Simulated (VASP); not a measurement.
Given:

```
BaTiO3
1.0
    3.98591     0.00000     0.00000
    0.00000     2.90066     2.92644
    0.00000    -2.90066     2.92644
Ba Ti O
1 1 3
Direct
  0.00000   0.00732   0.00732
  0.50000   0.52471   0.52471
  0.50000   0.97263   0.49018
  0.50000   0.49018   0.97263
  0.00000   0.48505   0.48505
```

The numbers are results of PBE GGA with spin-orbit coupling, VASP's PBE PAW potentials (set 64) (plane waves; VASP), not measurements. Run with 500 eV cut-off, 4×4×4 Γ-centred mesh, Gaussian smearing of 0.050 eV, potentials Ba_sv Ti_sv O.

Q: Predict the energy per atom (σ→0), band gap (on the k-mesh) with the smallest direct gap where there is one.

A: 
```
Quantity                                     Result
-----------------------------------  --------------
band gap (on the k-mesh)                    2.33 eV
smallest direct gap (on the k-mesh)         2.87 eV
energy per atom (σ→0)                -8.051 eV/atom
```

The absolute energy has meaning only against runs of the same code, potentials and settings.

The structure comes from a computed database's BaTiO3 entry (Amm2); how it stands against other phases isn't given here. It was relaxed first.
